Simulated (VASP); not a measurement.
Computed with PBEsol GGA, VASP's PBE PAW potentials (set 64) (plane waves; VASP).

The input files of a VASP run:

**KPOINTS**
```
Automatic mesh
0
Gamma
14 14 14
0 0 0
```

### POSCAR
```
Pt
1
    0.0000000000     1.9044418800     1.9044418800
    1.9044418800    -0.0000000000     1.9044418800
    1.9044418800     1.9044418800     0.0000000000
Pt
1
Direct
  0.0000000000   0.0000000000   0.0000000000
```

INCAR:
```
SYSTEM = Pt
PREC = Accurate
ENCUT = 480
EDIFF = 1E-7
NELM = 100
ALGO = Normal
LREAL = .FALSE.
LASPH = .TRUE.
ISMEAR = 1
SIGMA = 0.1
GGA = PS
LMAXMIX = 6
LWAVE = .FALSE.
LCHARG = .FALSE.
ISIF = 3
IBRION = 2
NSW = 40
EDIFFG = -0.01
PSTRESS = 300
```

POTCAR, in this order: Pt (PBE.64 set). Program: vasp_std.

Unless said otherwise, spin-orbit coupling is left out, though it shifts the bands of the heavy elements here.

**Question.** Estimate the energy per atom (σ→0, without the pressure–volume term) and band gap (on the k-mesh).

**Answer.** 
The energy per atom (σ→0) is -6.868 eV/atom. The band gap (on the k-mesh) comes out as none (metal, semimetal or under 0.01 eV).

**OSZICAR**
```
...
DAV:   6    -0.693149871755E+01    0.36720E+00   -0.80424E-01  1917   0.843E+00    0.896E+00
DAV:   7    -0.687330557241E+01    0.58193E-01   -0.21838E-01  1972   0.418E+00    0.261E+00
DAV:   8    -0.686836207716E+01    0.49435E-02   -0.11077E-02  2006   0.111E+00    0.617E-01
DAV:   9    -0.686811744114E+01    0.24464E-03   -0.25129E-04  1978   0.172E-01    0.151E-02
DAV:  10    -0.686812284883E+01   -0.54077E-05   -0.33299E-06  2212   0.140E-02    0.238E-03
DAV:  11    -0.686812306271E+01   -0.21388E-06   -0.56295E-08  1799   0.252E-03    0.740E-04
DAV:  12    -0.686812308813E+01   -0.25414E-07   -0.30110E-09  1024   0.444E-04
   1 F= -.42814363E+01 E0= -.42815198E+01  d E =-.428144E+01
```

The compound is Pt in the fcc structure. It was relaxed first under an external pressure of 30 GPa. With PSTRESS set, F and E0 in the last line of the OSZICAR are enthalpies: they include the pressure–volume term, which the energy per atom above leaves out.
